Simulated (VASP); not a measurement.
# PbZrO3 (001), ZrO2 faces, 5 units in VASP, part 2 of 5

Wanted: how PbZrO3 (001), ZrO2 faces, 5 units relaxes, and what it costs to take an electron out.

VASP 6.6.1; PBE; plane waves and PAW (Zr_sv, O, Pb).

So far: Set-up; Surface relaxation.

## 2. Surface relaxation (continued)

Parts of OUTCAR (step 2):

```text
ion  position               nearest neighbor table
   1  0.500  0.500  0.232-   9 2.08   8 2.08   7 2.08   8 2.08   7 2.08  24 3.60  24 3.60  24 3.60
                            24 3.60
   2  0.500  0.500  0.339-   9 2.08  10 2.08  11 2.08  11 2.08  10 2.08  12 2.08  24 3.60  24 3.60
                            24 3.60  24 3.60  25 3.60  25 3.60  25 3.60  25 3.60
   3  0.500  0.500  0.446-  12 2.08  15 2.08  14 2.08  13 2.08  14 2.08  13 2.08  25 3.60  25 3.60
                            26 3.60  26 3.60  25 3.60  26 3.60  25 3.60  26 3.60
   4  0.500  0.500  0.554-  15 2.08  18 2.08  17 2.08  16 2.08  17 2.08  16 2.08  26 3.60  26 3.60
                            27 3.60  27 3.60  26 3.60  27 3.60  26 3.60  27 3.60
   5  0.500  0.500  0.661-  21 2.08  20 2.08  19 2.08  20 2.08  19 2.08  18 2.08  28 3.60  28 3.60
                            28 3.60  28 3.60  27 3.60  27 3.60  27 3.60  27 3.60
   6  0.500  0.500  0.768-  21 2.08  22 2.08  23 2.08  23 2.08  22 2.08  28 3.60  28 3.60  28 3.60
                            28 3.60
   7  0.000  0.500  0.232-   1 2.08   1 2.08  24 2.94  24 2.94
   8  0.500  0.000  0.232-   1 2.08   1 2.08  24 2.94  24 2.94
   9  0.500  0.500  0.286-   1 2.08   2 2.08  24 2.94  24 2.94  24 2.94  24 2.94
  10  0.000  0.500  0.339-   2 2.08   2 2.08  24 2.94  24 2.94  25 2.94  25 2.94
  11  0.500  0.000  0.339-   2 2.08   2 2.08  24 2.94  24 2.94  25 2.94  25 2.94
  12  0.500  0.500  0.393-   3 2.08   2 2.08  25 2.94  25 2.94  25 2.94  25 2.94
  13  0.000  0.500  0.446-   3 2.08   3 2.08  26 2.94  25 2.94  26 2.94  25 2.94
  14  0.500  0.000  0.446-   3 2.08   3 2.08  26 2.94  25 2.94  25 2.94  26 2.94
  15  0.500  0.500  0.500-   3 2.08   4 2.08  26 2.94  26 2.94  26 2.94  26 2.94
  16  0.000  0.500  0.554-   4 2.08   4 2.08  27 2.94  26 2.94  27 2.94  26 2.94
  17  0.500  0.000  0.554-   4 2.08   4 2.08  27 2.94  26 2.94  26 2.94  27 2.94
  18  0.500  0.500  0.607-   4 2.08   5 2.08  27 2.94  27 2.94  27 2.94  27 2.94
  19  0.000  0.500  0.661-   5 2.08   5 2.08  28 2.94  28 2.94  27 2.94  27 2.94
  20  0.500  0.000  0.661-   5 2.08   5 2.08  28 2.94  28 2.94  27 2.94  27 2.94
  21  0.500  0.500  0.714-   5 2.08   6 2.08  28 2.94  28 2.94  28 2.94  28 2.94
  22  0.000  0.500  0.768-   6 2.08   6 2.08  28 2.94  28 2.94
  23  0.500  0.000  0.768-   6 2.08   6 2.08  28 2.94  28 2.94
  24  0.000  0.000  0.286-   7 2.94   8 2.94  10 2.94  11 2.94   7 2.94  10 2.94   8 2.94  11 2.94
                             9 2.94   9 2.94   9 2.94   9 2.94   1 3.60   2 3.60   2 3.60   2 3.60
  25  0.000  0.000  0.393-  13 2.94  14 2.94  13 2.94  14 2.94  12 2.94  12 2.94  12 2.94  12 2.94
                            11 2.94  10 2.94  11 2.94  10 2.94   3 3.60   3 3.60   3 3.60   3 3.60
  26  0.000  0.000  0.500-  13 2.94  14 2.94  16 2.94  17 2.94  13 2.94  16 2.94  14 2.94  17 2.94
                            15 2.94  15 2.94  15 2.94  15 2.94   3 3.60   4 3.60   4 3.60   4 3.60
  27  0.000  0.000  0.607-  16 2.94  17 2.94  16 2.94  17 2.94  18 2.94  18 2.94  18 2.94  18 2.94
                            19 2.94  20 2.94  20 2.94  19 2.94   4 3.60   4 3.60   4 3.60   4 3.60
  28  0.000  0.000  0.714-  19 2.94  20 2.94  22 2.94  23 2.94  19 2.94  22 2.94  20 2.94  23 2.94
                            21 2.94  21 2.94  21 2.94  21 2.94   5 3.60   6 3.60   6 3.60   6 3.60

  LATTYP: Found a simple tetragonal cell.
 ALAT       =     4.1600000000
 C/A-ratio  =     9.3269230769

 Subroutine GETGRP returns: Found 16 space group operations
 (whereof 16 operations were pure point group operations)

The static configuration has the point symmetry D_4h.

 Found     10 irreducible k-points:

   k-points           NKPTS =     10   k-points in BZ     NKDIM =     10   number of bands    NBANDS=    116

   dimension x,y,z NGX =    20 NGY =   20 NGZ =  192
   dimension x,y,z NGXF=    40 NGYF=   40 NGZF=  384

   ENCUT  =  400.0 eV  29.40 Ry    5.42 a.u.   6.78  6.78 63.27*2*pi/ulx,y,z

   NELECT =     194.0000    total number of electrons

 k-points in reciprocal lattice and weights: Automatic mesh
   0.00000000  0.00000000  0.00000000       0.028
   0.16666667  0.00000000  0.00000000       0.111
   0.33333333  0.00000000  0.00000000       0.111
   0.50000000  0.00000000  0.00000000       0.056
   0.16666667  0.16666667  0.00000000       0.111
   0.33333333  0.16666667  0.00000000       0.222
   0.50000000  0.16666667  0.00000000       0.111
   0.33333333  0.33333333  0.00000000       0.111
   0.50000000  0.33333333  0.00000000       0.111
   0.50000000  0.50000000  0.00000000       0.028

 dipolmoment           0.000000      0.000000      0.000000 electrons x Angstroem

 average (electrostatic) potential at core
       1 -81.8892       2 -81.2233       3 -81.0435       4 -81.0435       5 -81.2233
       6 -81.8892       7 -72.9430       8 -72.9430       9 -73.4200      10 -72.5299
      11 -72.5299      12 -72.6834      13 -72.4660      14 -72.4660      15 -72.5712
      16 -72.4660      17 -72.4660      18 -72.6834      19 -72.5299      20 -72.5299
      21 -73.4200      22 -72.9430      23 -72.9430      24 -46.2702      25 -46.0366
      26 -46.0113      27 -46.0366      28 -46.2702

 E-fermi :   1.3180

 k-point     1 :       0.0000    0.0000    0.0000
  band No.  band energies     occupation
    ...
     93       0.4686      2.00000
     94       0.4686      2.00000
     95       0.4721      2.00000
     96       0.4721      2.00000
     97       0.5743      2.00000
     98       3.4670      0.00000
     99       3.8630      0.00000
    100       4.0106      0.00000
    101       4.0106      0.00000
    102       4.2742      0.00000
    ...

 k-point     2 :       0.1667    0.0000    0.0000
  band No.  band energies     occupation
    ...
     93       0.2749      2.00000
     94       0.3219      2.00000
     95       0.3418      2.00000
     96       0.3854      2.00000
     97       0.4836      2.00000
     98       3.9606      0.00000
     99       4.1470      0.00000
    100       4.2884      0.00000
    101       4.3489      0.00000
    102       4.3916      0.00000
    ...

 k-point     3 :       0.3333    0.0000    0.0000
  band No.  band energies     occupation
    ...
     93       0.2575      2.00000
     94       0.2864      2.00000
     95       0.3350      2.00000
     96       0.3615      2.00000
     97       0.5731      2.00000
     98       4.1149      0.00000
     99       4.1625      0.00000
    100       4.3216      0.00000
    101       4.3761      0.00000
    102       4.3874      0.00000
    ...

  Total       -7.2007529     -7.2007529     -9.9814761      0.0000000      0.0000000     -0.0000000
  in kB      -17.1818572    -17.1818572    -23.8169950      0.0000000      0.0000000     -0.0000000
  external PRESSURE =     -19.3935698 kB  Pullay stress =       0.0000000 kB

  energy-cutoff  :      400.00
  volume of cell :      671.46
      direct lattice vectors                 reciprocal lattice vectors
     4.160000000  0.000000000  0.000000000     0.240384615  0.000000000  0.000000000
     0.000000000  4.160000000  0.000000000     0.000000000  0.240384615  0.000000000
     0.000000000  0.000000000 38.800000000     0.000000000  0.000000000  0.025773196

 POSITION                                       TOTAL-FORCE (eV/Angst)
 -----------------------------------------------------------------------------------
      2.08000      2.08000      9.05350         0.000000     -0.000000     -0.014549
      2.08000      2.08000     13.16231         0.000000      0.000000      0.026382
      2.08000      2.08000     17.31463        -0.000000     -0.000000      0.012038
      2.08000      2.08000     21.48537         0.000000      0.000000     -0.012038
      2.08000      2.08000     25.63769        -0.000000      0.000000     -0.026382
      2.08000      2.08000     29.74650        -0.000000      0.000000      0.014549
      0.00000      2.08000      8.97086         0.000000      0.000000      0.004395
      2.08000      0.00000      8.97086         0.000000      0.000000      0.004395
      2.08000      2.08000     10.99486         0.000000     -0.000000     -0.022146
      0.00000      2.08000     13.13426        -0.000000     -0.000000     -0.011612
      2.08000      0.00000     13.13426         0.000000      0.000000     -0.011612
      2.08000      2.08000     15.20801         0.000000     -0.000000      0.010271
      0.00000      2.08000     17.30589         0.000000      0.000000      0.002960
      2.08000      4.16000     17.30589        -0.000000     -0.000000      0.002960
      2.08000      2.08000     19.40000         0.000000     -0.000000      0.000000
      0.00000      2.08000     21.49411        -0.000000     -0.000000     -0.002960
      2.08000      0.00000     21.49411         0.000000     -0.000000     -0.002960
      2.08000      2.08000     23.59199         0.000000     -0.000000     -0.010271
      4.16000      2.08000     25.66574         0.000000     -0.000000      0.011612
      2.08000      0.00000     25.66574        -0.000000      0.000000      0.011612
      2.08000      2.08000     27.80514         0.000000      0.000000      0.022146
      0.00000      2.08000     29.82914        -0.000000     -0.000000     -0.004395
      2.08000      4.16000     29.82914         0.000000     -0.000000     -0.004395
      0.00000      0.00000     10.79419         0.000000      0.000000      0.004668
      4.16000      0.00000     15.15755         0.000000     -0.000000     -0.010282
      4.16000      0.00000     19.40000         0.000000     -0.000000      0.000000
      0.00000      0.00000     23.64245         0.000000     -0.000000      0.010282
      0.00000      0.00000     28.00581         0.000000      0.000000     -0.004668
 -----------------------------------------------------------------------------------
    total drift:                                0.000000      0.000000      0.000000

  FREE ENERGIE OF THE ION-ELECTRON SYSTEM (eV)
  ---------------------------------------------------
  free  energy   TOTEN  =      -223.4690879074 eV

  energy  without entropy=     -223.4690879074  energy(sigma->0) =     -223.46908791

 reached required accuracy - stopping structural energy minimisation

 vacuum level on the upper side and lower side of the slab         5.300         5.300

 total charge
# of ion       s       p       d       tot
------------------------------------------
    1        2.205   6.061   1.511   9.777
    2        2.199   6.087   1.416   9.702
    3        2.200   6.090   1.414   9.705
    4        2.200   6.090   1.414   9.705
    5        2.199   6.087   1.416   9.702
    6        2.205   6.061   1.511   9.777
    7        1.594   3.465   0.000   5.059
    8        1.594   3.465   0.000   5.059
    9        1.599   3.479   0.000   5.078
   10        1.595   3.469   0.000   5.064
   11        1.595   3.469   0.000   5.064
   12        1.596   3.473   0.000   5.068
   13        1.596   3.470   0.000   5.066
   14        1.596   3.470   0.000   5.066
   15        1.595   3.469   0.000   5.064
   16        1.596   3.470   0.000   5.066
   17        1.596   3.470   0.000   5.066
   18        1.596   3.473   0.000   5.068
   19        1.595   3.469   0.000   5.064
   20        1.595   3.469   0.000   5.064
   21        1.599   3.479   0.000   5.078
   22        1.594   3.465   0.000   5.059
   23        1.594   3.465   0.000   5.059
   24        1.827   0.652   0.110   2.590
   25        1.826   0.613   0.101   2.540
   26        1.826   0.609   0.100   2.534
   27        1.826   0.613   0.101   2.540
   28        1.827   0.652   0.110   2.590
--------------------------------------------------
tot         49.468  98.606   9.205 157.279

[... 3 further parts left out ...]
```

The gap is read on the k-mesh alone, so it is an upper bound where the band edges lie off the mesh. The data set Pb keeps the semicore shell frozen, which is cheaper and a little less accurate. The run keeps the 16 symmetry operations of its start, so it cannot find a distortion of lower symmetry.

Relaxation path (22 of 30):

```tsv
step	energy less that of the first step (eV)	largest force (eV/Å)
1	0.0000	1.7383
2	-0.1837	1.0570
4	-0.2793	0.7453
5	-0.3358	0.7411
7	-0.3937	0.4018
8	-0.4123	0.2167
9	-0.4128	0.1968
11	-0.4172	0.1105
12	-0.4190	0.0782
13	-0.4193	0.0950
15	-0.4208	0.0562
16	-0.4215	0.0528
18	-0.4232	0.0473
19	-0.4236	0.0991
20	-0.4243	0.1064
22	-0.4257	0.1709
23	-0.4260	0.1523
24	-0.4273	0.1057
26	-0.4284	0.0936
27	-0.4284	0.0797
29	-0.4297	0.0781
30	-0.4300	0.0264
```

The atoms that moved most (Å):

```tsv
atom	dx	dy	dz	length
Pb28	0.000	0.000	0.286	0.286
Pb24	0.000	0.000	-0.286	0.286
O21	0.000	0.000	0.085	0.085
O9	0.000	0.000	-0.085	0.085
Pb27	0.000	0.000	0.082	0.082
Pb25	0.000	0.000	-0.082	0.082
Zr1	0.000	0.000	0.053	0.053
Zr6	0.000	0.000	-0.053	0.053
```

The relaxed structure:

```
Zr O Pb
1.0
     4.16000    0.00000    0.00000
     0.00000    4.16000    0.00000
     0.00000    0.00000   38.80000
Zr O Pb
6 17 5
Direct
  0.50000 0.50000 0.23334
  0.50000 0.50000 0.33923
  0.50000 0.50000 0.44625
  0.50000 0.50000 0.55375
  0.50000 0.50000 0.66077
  0.50000 0.50000 0.76666
  0.00000 0.50000 0.23121
  0.50000 0.00000 0.23121
  0.50000 0.50000 0.28337
  0.00000 0.50000 0.33851
  0.50000 0.00000 0.33851
  0.50000 0.50000 0.39196
  0.00000 0.50000 0.44603
  0.50000 0.00000 0.44603
  0.50000 0.50000 0.50000
  0.00000 0.50000 0.55397
  0.50000 0.00000 0.55397
  0.50000 0.50000 0.60804
  0.00000 0.50000 0.66149
  0.50000 0.00000 0.66149
  0.50000 0.50000 0.71663
  0.00000 0.50000 0.76879
  0.50000 0.00000 0.76879
  0.00000 0.00000 0.27820
  0.00000 0.00000 0.39066
  0.00000 0.00000 0.50000
  0.00000 0.00000 0.60934
  0.00000 0.00000 0.72180
```

This step gave:

```
electronic cycles                               : 252
electrons                                       : 194
free energy (TOTEN)                             : -223.4691 eV
Fermi energy                                    : 1.318 eV
labelled metallic, from the levels on this mesh : no
dipole moment                                   : 0, 0, 0 e·Å
gap on the k-mesh                               : 2.381 eV
least direct gap on the k-mesh                  : 2.592 eV
```

The run ended after 30 ionic steps, 0.430 eV below its first step, once the forces on the free atoms met EDIFFG = -0.03.

Only the dipole across the slab is computed (IDIPOL = 3); zeros along the plane are no results.

## 3. Vacuum level and density of states

A static run writes the electrostatic potential without exchange and correlation (LVHAR), which is flat in the vacuum and gives the level to count from. The dipole correction cancels the field that unlike faces would set up across the vacuum.

The input, INCAR:

```
SYSTEM = Zr6Pb5O17
PREC = Normal
ENCUT = 400
EDIFF = 1E-06
NELM = 120
ISMEAR = 0
SIGMA = 0.05
LREAL = Auto
ALGO = Fast
GGA = PE
NBANDS = 116
LASPH = .TRUE.
LORBIT = 11
LWAVE = .FALSE.
LCHARG = .TRUE.
IDIPOL = 3
LDIPOL = .TRUE.
DIPOL = 0.5 0.5 0.5
LVHAR = .TRUE.
LVACPOTAV = .TRUE.
LELF = .TRUE.
NEDOS = 1500
```

The input, POSCAR:

```
Zr6Pb5O17
1.0
    4.1600000000      0.0000000000      0.0000000000
    0.0000000000      4.1600000000      0.0000000000
    0.0000000000      0.0000000000     38.8000000000
Zr O Pb
6 17 5
Direct
    0.5000000000      0.5000000000      0.2333375484
    0.5000000000      0.5000000000      0.3392347527
    0.5000000000      0.5000000000      0.4462532642
    0.5000000000      0.5000000000      0.5537467358
    0.5000000000      0.5000000000      0.6607652473
    0.5000000000      0.5000000000      0.7666624516
    0.0000000000      0.5000000000      0.2312078601
    0.5000000000      0.0000000000      0.2312078601
    0.5000000000      0.5000000000      0.2833727056
    0.0000000000      0.5000000000      0.3385118841
    0.5000000000      0.0000000000      0.3385118841
    0.5000000000      0.5000000000      0.3919590548
    0.0000000000      0.5000000000      0.4460280940
    0.5000000000      0.0000000000      0.4460280940
    0.5000000000      0.5000000000      0.5000000000
    0.0000000000      0.5000000000      0.5539719060
    0.5000000000      0.0000000000      0.5539719060
    0.5000000000      0.5000000000      0.6080409452
    0.0000000000      0.5000000000      0.6614881159
    0.5000000000      0.0000000000      0.6614881159
    0.5000000000      0.5000000000      0.7166272944
    0.0000000000      0.5000000000      0.7687921399
    0.5000000000      0.0000000000      0.7687921399
    0.0000000000      0.0000000000      0.2782006766
    0.0000000000      0.0000000000      0.3906585323
    0.0000000000      0.0000000000      0.5000000000
    0.0000000000      0.0000000000      0.6093414677
    0.0000000000      0.0000000000      0.7217993234
```

The input, KPOINTS:

```
Automatic mesh
0
Gamma
6 6 1
0 0 0
```

The projector-augmented-wave data sets are Zr_sv, O and Pb (PBE family, release 64).

On the command line:

```sh
$ mpirun -np 4 vasp_std
```

The program printed:

```text
[banner, memory and clock lines left out]
running    4 mpi-ranks, on    1 nodes
 distrk:  each k-point on    4 cores,    1 groups
 distr:  one band on    1 cores,    4 groups

 POSCAR found type information on POSCAR ZrO Pb
 POSCAR found :  3 types and      28 ions
 LDA part: xc-table for (Slater+PW92), standard interpolation
 POSCAR, INCAR and KPOINTS ok, starting setup
 FFT: planning ... GRIDC
 FFT: planning ... GRID_SOFT
 FFT: planning ... GRID
 WAVECAR not read
 entering main loop
       N       E                     dE             d eps       ncg     rms          rms(c)
DAV:   1     0.176813774954E+04    0.17681E+04   -0.85217E+04  2632   0.124E+03
DAV:   2    -0.470218023655E+02   -0.18152E+04   -0.17548E+04  2944   0.369E+02
DAV:   3    -0.256046440774E+03   -0.20902E+03   -0.20744E+03  2764   0.120E+02
DAV:   4    -0.271682814071E+03   -0.15636E+02   -0.15608E+02  4072   0.288E+01
DAV:   5    -0.273135233436E+03   -0.14524E+01   -0.14522E+01  3384   0.530E+00    0.717E+01
RMM:   6    -0.221623671347E+03    0.51512E+02   -0.24027E+02  2416   0.365E+01    0.315E+01
RMM:   7    -0.223938972542E+03   -0.23153E+01   -0.44416E+01  3446   0.119E+01    0.176E+01
RMM:   8    -0.223365257145E+03    0.57372E+00   -0.61837E+00  3292   0.639E+00    0.752E+00
RMM:   9    -0.223399290931E+03   -0.34034E-01   -0.22814E+00  3752   0.300E+00    0.260E+00
RMM:  10    -0.223440979634E+03   -0.41689E-01   -0.65520E-01  4004   0.162E+00    0.165E+00
RMM:  11    -0.223449971009E+03   -0.89914E-02   -0.26713E-01  3860   0.111E+00    0.512E-01
RMM:  12    -0.223456621263E+03   -0.66503E-02   -0.92401E-02  3977   0.645E-01    0.384E-01
RMM:  13    -0.223461588315E+03   -0.49671E-02   -0.50157E-02  4222   0.381E-01    0.269E-01
RMM:  14    -0.223463654489E+03   -0.20662E-02   -0.22683E-02  4349   0.248E-01    0.399E-01
RMM:  15    -0.223465286505E+03   -0.16320E-02   -0.10328E-02  4069   0.201E-01    0.238E-01
RMM:  16    -0.223467036324E+03   -0.17498E-02   -0.58885E-03  3998   0.179E-01    0.883E-02
RMM:  17    -0.223467367480E+03   -0.33116E-03   -0.27254E-03  4289   0.974E-02    0.694E-02
RMM:  18    -0.223467659904E+03   -0.29242E-03   -0.13485E-03  4302   0.631E-02    0.699E-02
RMM:  19    -0.223468357668E+03   -0.69776E-03   -0.74148E-04  4051   0.575E-02    0.509E-02
WARNING in EDDRMM: call to ZHEGV failed, returncode =   6  3      5
RMM:  20    -0.223468795504E+03   -0.43784E-03   -0.47949E-04  4086   0.396E-02    0.494E-02
WARNING in EDDRMM: call to ZHEGV failed, returncode =   8  4      9
RMM:  21    -0.223468848845E+03   -0.53341E-04   -0.24325E-04  4045   0.247E-02    0.409E-02
RMM:  22    -0.223468927170E+03   -0.78325E-04   -0.15493E-04  3832   0.198E-02    0.262E-02
WARNING in EDDRMM: call to ZHEGV failed, returncode =   8  4     15
RMM:  23    -0.223468997650E+03   -0.70480E-04   -0.10333E-04  3785   0.172E-02    0.132E-02
WARNING in EDDRMM: call to ZHEGV failed, returncode =   6  3      8
WARNING in EDDRMM: call to ZHEGV failed, returncode =   8  4      4
RMM:  24    -0.223469027179E+03   -0.29529E-04   -0.60551E-05  3220   0.114E-02    0.864E-03
WARNING in EDDRMM: call to ZHEGV failed, returncode =   6  3     20
RMM:  25    -0.223469068660E+03   -0.41481E-04   -0.40416E-05  3298   0.107E-02    0.797E-03
WARNING in EDDRMM: call to ZHEGV failed, returncode =   6  3     14
WARNING in EDDRMM: call to ZHEGV failed, returncode =   6  3     12
WARNING in EDDRMM: call to ZHEGV failed, returncode =   8  4      7
RMM:  26    -0.223469091514E+03   -0.22854E-04   -0.26294E-05  2878   0.800E-03    0.977E-03
WARNING in EDDRMM: call to ZHEGV failed, returncode =   8  4      8
RMM:  27    -0.223469106534E+03   -0.15020E-04   -0.16083E-05  2483   0.573E-03    0.813E-03
RMM:  28    -0.223469113508E+03   -0.69744E-05   -0.95834E-06  2300   0.468E-03    0.589E-03
RMM:  29    -0.223469116894E+03   -0.33858E-05   -0.68654E-06  2155   0.392E-03    0.507E-03
RMM:  30    -0.223469119087E+03   -0.21936E-05   -0.45686E-06  2065   0.336E-03    0.386E-03
RMM:  31    -0.223469120189E+03   -0.11017E-05   -0.31846E-06  1864   0.279E-03    0.353E-03
RMM:  32    -0.223469121958E+03   -0.17690E-05   -0.24070E-06  1790   0.250E-03    0.286E-03
RMM:  33    -0.223469124012E+03   -0.20544E-05   -0.18397E-06  1972   0.256E-03    0.131E-03
RMM:  34    -0.223469124250E+03   -0.23769E-06   -0.14206E-06  1598   0.201E-03
|                                                                             |
|           W    W    AA    RRRRR   N    N  II  N    N   GGGG   !!!           |
|           W    W   A  A   R    R  NN   N  II  NN   N  G    G  !!!           |
|           W    W  A    A  R    R  N N  N  II  N N  N  G       !!!           |
|           W WW W  AAAAAA  RRRRR   N  N N  II  N  N N  G  GGG   !            |
|           WW  WW  A    A  R   R   N   NN  II  N   NN  G    G                |
|           W    W  A    A  R    R  N    N  II  N    N   GGGG   !!!           |
|                                                                             |
|     Did not find any points to average over, which means that no vacuum     |
|     field-free region was found. Please increase the size of  your cell     |
|     in the dimension of the dipole correction to obtain accurate            |
|     workfunction values.                                                    |
|                                                                             |

   1 F= -.22346912E+03 E0= -.22346912E+03  d E =-.683281E-11
```

Run time: 4.8 min. Hardware: 4 MPI ranks of AMD EPYC 7R43, shared host; peak memory 0.82 GiB.

(Part 2 of 5 ends here.)

[Lines on the potential files, build, host, timing and source positions are cut from VASP's logs without a mark.]

[Logs are printed without paths, hosts, clocks, repeated set-up lines and the standing remarks that a program may print on its own settings, such as how far it seeks lower states.]

[Hosts, paths, dates, database ids (printed as entryN), source tags and the programs' standing remarks are cut or masked in the printed files.]

[In band tables of VASP the shares of atoms and orbitals are scaled to a sum of 1 inside the atoms' spheres.]

[Runs that stopped without an error message from VASP are left out.]
